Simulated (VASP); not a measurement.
Energy against volume of Mg$_{2}$Sn (antifluorite). Calculation: rev-vdW-DF2, VASP's PBE PAW potentials (set 64) (plane waves; VASP). Numerical set-up: 520 eV cut-off, 8×8×8 Γ-centred mesh, first-order Methfessel-Paxton smearing of 0.10 eV, potentials Mg Sn_d.

| V (Å³/atom) | E (eV/atom) |
|---|---|
| 24.291 | -0.71035 |
| 25.066 | -0.72073 |
| 25.841 | -0.72389 |
| 26.616 | -0.72088 |

Q: Fit these four points and predict the energy of the run at 27.392 Å³/atom.

A: A cubic in V^(−2/3), the third-order Birch-Murnaghan form, passes through the four points with V0 = 25.83 Å³/atom and B0 = 43 GPa, and gives -0.7126 eV/atom there. The run gave -0.7126 eV/atom, -0.0 meV/atom from the fit; all five points give B0 = 42 GPa.

The compound is Mg2Sn in the antifluorite structure. It was relaxed first.
